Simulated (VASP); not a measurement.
# Si2B2Te (I4/mmm) in VASP: further runs, part 2 of 2

VASP 6.6.1.

**4. Relaxation of cell and atoms, PBE (species swapped into the ErSi2Pd2 type (I4/mmm, No. 139))**

INCAR

```
SYSTEM = Si2B2Te
PREC = Accurate ; ENCUT = 600
EDIFF = 1E-6 ; ISMEAR = 0
SIGMA = 0.1 ; LREAL = .FALSE.
LASPH = .TRUE. ; NELM = 100
ALGO = Normal ; ISIF = 3
LWAVE = .FALSE. ; LCHARG = .FALSE.
GGA = PE ; IBRION = 2
NSW = 90 ; EDIFFG = -0.04
```

KPOINTS

```
Automatic mesh
0
G
  6 6 6
  0 0 0
```

POSCAR

```
Si2B2Te
1.0
   -2.0018292400      2.0018292400      4.8448001200
    2.0018292400     -2.0018292400      4.8448001200
    2.0018292400      2.0018292400     -4.8448001200
Si B Te
2 2 1
Direct
    0.3840000000      0.3840000000      0.0000000000
    0.6160000000      0.6160000000      0.0000000000
    0.7500000000      0.2500000000      0.5000000000
    0.2500000000      0.7500000000      0.5000000000
    0.0000000000      0.0000000000      0.0000000000
```

Potentials or basis: VASP PAW PBE potentials, release 64 (Si, B, Te).

Started as:

```bash
$ cat potpaw_PBE.64/Si/POTCAR potpaw_PBE.64/B/POTCAR potpaw_PBE.64/Te/POTCAR > POTCAR
$ mpirun -np 1 vasp_std > vasp.out
```

OUTCAR:

```text
SYSTEM = Si2B2Te
   PREC = Accurate
   ENCUT = 600
   EDIFF = 1E-6
   ISMEAR = 0
   LREAL = .FALSE.
   LASPH = .TRUE.
   NELM = 100
   ISIF = 3
   GGA = PE
   IBRION = 2
   NSW = 90
   EDIFFG = -0.04

 ion  position               nearest neighbor table
   1  0.384  0.384  0.000-   2 2.25   3 2.39   4 2.39   4 2.39   3 2.39   5 3.05   5 3.05   5 3.05
                             5 3.05
   2  0.616  0.616  0.000-   1 2.25   3 2.39   4 2.39   3 2.39   4 2.39   5 3.05   5 3.05   5 3.05
                             5 3.05
   3  0.750  0.250  0.500-   2 2.39   1 2.39   1 2.39   2 2.39
   4  0.250  0.750  0.500-   2 2.39   1 2.39   1 2.39   2 2.39
   5  0.000  0.000  0.000-   2 3.05   1 3.05   2 3.05   1 3.05   2 3.05   1 3.05   1 3.05   2 3.05

  LATTYP: Found a body centered tetragonal cell.
 ALAT       =     4.0036584800
 C/A-ratio  =     2.4201865090

  Lattice vectors:

 A1 = (  -2.0018292400,   2.0018292400,   4.8448001200)
[... 400 lines left out ...]

 k-point     1 :       0.0000    0.0000    0.0000
  band No.  band energies     occupation
      1      -5.7786      2.00000
      2      -0.1425      2.00000
      3       1.3972      2.00000
      4       4.2840      2.00000
      5       4.2840      2.00000
      6       4.3393      2.00000
      7       5.0743      2.00000
      8       5.6937      2.00000
      9       5.6937      2.00000
     10       6.0090      2.00000
     11       8.1508      2.00000
     12       9.9095      0.00000
     13       9.9095      0.00000
     14      15.0914      0.00000
[... 377 lines left out ...]
      1      -5.1430      2.00000
      2      -1.8677      2.00000
      3       0.9501      2.00000
      4       3.3797      2.00000
      5       3.8547      2.00000
      6       5.0333      2.00000
      7       5.7082      2.00000
      8       6.7496      2.00000
      9       7.2496      2.00000
     10       8.3814      1.99994
     11       9.0312      0.00000
     12       9.1515      0.00000
     13       9.9384      0.00000
     14      12.5952      0.00000

 [... further k-points ...]
[... 5 lines left out ...]
  --------------------------------------------------------------------------------------
  -------------------------------------------------------------------------------------
  Total       -0.0924261     -0.0924261     -0.0799797      0.0000000      0.0000000      0.0000000
  in kB       -2.0962862     -2.0962862     -1.8139932      0.0000000      0.0000000      0.0000000
  external PRESSURE =      -2.0021886 kB  Pullay stress =       0.0000000 kB
[... 20 lines left out ...]
  FREE ENERGIE OF THE ION-ELECTRON SYSTEM (eV)
  ---------------------------------------------------
  free  energy   TOTEN  =       -22.6290424980 eV

  energy  without entropy=      -22.6208346201  energy(sigma->0) =      -22.62493856

 reached required accuracy - stopping structural energy minimisation
```

Wall time 2.4 min (1 thread of Intel Xeon 6975P-C (Granite Rapids), shared host); peak memory 0.36 GiB.

What came out:

```yaml
Free_energy: -22.6290 eV
Relaxed_volume: 14.13 Å³/atom
Relaxed_cell: a = 5.367 Å, b = 5.367 Å, c = 5.367 Å, α = 137.16°, β = 137.16°, γ = 62.19°
Space_group_after_relaxing_to_0.05_Å: I4/mmm (No. 139)
Energy_gained_by_relaxing: 151.6 meV/atom
Ionic_steps: 11
Pressure_after_relaxing: -0.2 GPa
Largest_force_after_relaxing: 0.033 eV/Å
Band_gap_on_the_k_mesh: none (metal or under the smearing width)
```

Forces on the atoms (eV/Å):
```
Si   0.000  0.000  0.033
Si   0.000  0.000 -0.033
B    0.000  0.000  0.000
B    0.000  0.000  0.000
Te   0.000  0.000  0.000
```

Step by step:
```tsv
step	energy change (eV)	largest force (eV/Å)	pressure (GPa)	volume (Å³)
1	0.0000	3.1714	-7.05	77.66
2	-0.7131	0.4520	-0.04	70.22
3	-0.7196	0.2434	1.41	69.40
4	-0.7388	0.1548	-0.08	70.50
5	-0.7430	0.0809	-1.18	71.36
6	-0.7518	0.0595	-0.14	70.72
7	-0.7533	0.1727	0.62	70.24
8	-0.7534	0.1399	0.40	70.37
9	-0.7567	0.1198	0.16	70.44
10	-0.7568	0.1239	0.18	70.43
11	-0.7580	0.0327	-0.20	70.64
```

Final structure:
```yaml
crystal:
  lattice:
    - [-1.96018, 1.96018, 4.59622]
    - [1.96018, -1.96018, 4.59622]
    - [1.96018, 1.96018, -4.59622]
  atoms:
    - { symbol: Si, position: [0.36203, 0.36203, 0.00000] }
    - { symbol: Si, position: [0.63797, 0.63797, 0.00000] }
    - { symbol: B, position: [0.75000, 0.25000, 0.50000] }
    - { symbol: B, position: [0.25000, 0.75000, 0.50000] }
    - { symbol: Te, position: [0.00000, 0.00000, 0.00000] }
```

Levels at points of the mesh, in eV from the Fermi level:
```
           k point  band 8  band 9  band 10  band 11  band 12  band 13
(0.00, 0.00, 0.00)   -2.97   -2.97    -2.66    -0.51     1.24     1.24
(0.50, 0.00, 0.00)   -2.09   -2.04    -0.46    -0.31     0.60     2.28
(0.50, 0.50, 0.00)   -2.61   -2.34    -2.25     2.55     3.70     4.00
(0.50, 0.50, 0.50)    0.04    0.04     0.18     0.76     0.90     0.90
```

Caveat: the k mesh is coarse (spacing up to 0.37 Å⁻¹), so the values aren't converged. The run has no spin-orbit coupling, so splittings on Te are missing.

**5. Single point, PBE (species swapped into the ErSi2Pd2 type (I4/mmm, No. 139))**

INCAR

```
ALGO = Fast
EDIFF = 1E-6
ENCUT = 520
GGA = PE
ISIF = 2
ISMEAR = 0
LASPH = True
LCHARG = True
LELF = True
LREAL = False
LVHAR = True
LWAVE = False
NBANDS = 18
NELM = 100
PREC = Accurate
SIGMA = 0.1
```

KPOINTS

```
k-points
0
Gamma
  6 6 6
```

POSCAR is that of step 4.

Potentials or basis: VASP PAW PBE potentials, release 64 (Si, B, Te).

Started as:

```bash
$ cat potpaw_PBE.64/Si/POTCAR potpaw_PBE.64/B/POTCAR potpaw_PBE.64/Te/POTCAR > POTCAR
$ mpirun -np 1 vasp_std > vasp.out
```

OUTCAR:

```text
EDIFF = 1E-6
   ENCUT = 520
   GGA = PE
   ISIF = 2
   ISMEAR = 0
   LASPH = True
   LREAL = False
   NELM = 100
   PREC = Accurate

 ion  position               nearest neighbor table
   1  0.384  0.384  0.000-   2 2.25   3 2.39   4 2.39   4 2.39   3 2.39   5 3.05   5 3.05   5 3.05
                             5 3.05
   2  0.616  0.616  0.000-   1 2.25   3 2.39   4 2.39   3 2.39   4 2.39   5 3.05   5 3.05   5 3.05
                             5 3.05
   3  0.750  0.250  0.500-   2 2.39   1 2.39   1 2.39   2 2.39
   4  0.250  0.750  0.500-   2 2.39   1 2.39   1 2.39   2 2.39
[... 713 lines left out ...]
  -------------------------------------------------------------------------------------
  Total       -4.1633353     -4.1633353     -1.9146168      0.0000000      0.0000000      0.0000000
  in kB      -85.8938469    -85.8938469    -39.5004943      0.0000000      0.0000000      0.0000000
  external PRESSURE =     -70.4293960 kB  Pullay stress =       0.0000000 kB

 VOLUME and BASIS-vectors are now :
 -----------------------------------------------------------------------------
  energy-cutoff  :      520.00
  volume of cell :       77.66
      direct lattice vectors                 reciprocal lattice vectors
    -2.001829240  2.001829240  4.844800120     0.000000000  0.249771554  0.103203432
     2.001829240 -2.001829240  4.844800120     0.249771554  0.000000000  0.103203432
     2.001829240  2.001829240 -4.844800120     0.249771554  0.249771554  0.000000000

 POSITION                                       TOTAL-FORCE (eV/Angst)
 -----------------------------------------------------------------------------------
      0.00000      0.00000      3.72081         0.000000      0.000000     -3.170970
      0.00000      0.00000      5.96879         0.000000      0.000000      3.170970
      0.00000      2.00183      2.42240        -0.000000     -0.000000     -0.000000
      2.00183      0.00000      2.42240        -0.000000     -0.000000      0.000000
      0.00000      0.00000      0.00000        -0.000000     -0.000000     -0.000000
 -----------------------------------------------------------------------------------
    total drift:                               -0.000000      0.000000     -0.000000

  FREE ENERGIE OF THE ION-ELECTRON SYSTEM (eV)
  ---------------------------------------------------
  free  energy   TOTEN  =       -21.8702547831 eV

  energy  without entropy=      -21.8604133341  energy(sigma->0) =      -21.86533406
```

Run time: 31 s. Hardware: 1 thread of Intel Xeon 6975P-C (Granite Rapids), shared host; peak memory 0.27 GiB.

What came out:

```
Free energy            : -21.8703 eV
Pressure               : -7.0 GPa
Largest force          : 3.171 eV/Å
Band gap on the k mesh : none (metal or under the smearing width)
```

Forces in eV/Å, atoms in the order of the input:
```
Si   0.000  0.000 -3.171
Si   0.000  0.000  3.171
B    0.000  0.000  0.000
B    0.000  0.000  0.000
Te   0.000  0.000  0.000
```

Stress tensor (GPa, compression positive):
```
-8.59  0.00  0.00
 0.00 -8.59  0.00
 0.00  0.00 -3.95
```

Caveat: the k mesh is coarse (spacing up to 0.37 Å⁻¹), so the values aren't converged; forces of over 1 eV/Å show positions far from the minimum, so gaps and moduli don't describe the material at rest. The run has no spin-orbit coupling, so splittings on Te are missing.

**6. Overview**

| task | cell | k mesh | cutoff (eV) | mesh quality | gap on the mesh (eV) | pressure (GPa) | largest force (eV/Å) |
| --- | --- | --- | --- | --- | --- | --- | --- |
| single point | as given | 14 × 14 × 14 | 520 | not flagged | none | -0.1 | 0.01 |
| single point | species swapped into the ErSi2Pd2 type (I4/mmm, No. 139) | 6 × 6 × 6 | 520 | coarse | none | -7.0 | 3.17 |
| relaxation of cell and atoms | relaxed from: species swapped into the ErSi2Pd2 type (I4/mmm, No. 139) | 6 × 6 × 6 | 600 | coarse | none | -0.2 | 0.03 |

Alike in all rows: level PBE; potentials or basis VASP PAW PBE potentials, release 64 (Si, B, Te); no spin polarisation; smearing gaussian 0.1 eV.

Caveats: some runs use coarse meshes; forces of over 1 eV/Å show positions far from the minimum, so gaps and moduli don't describe the material at rest (some runs).

Total energies depend on the potentials used, so only differences within one code and one set of settings carry meaning.
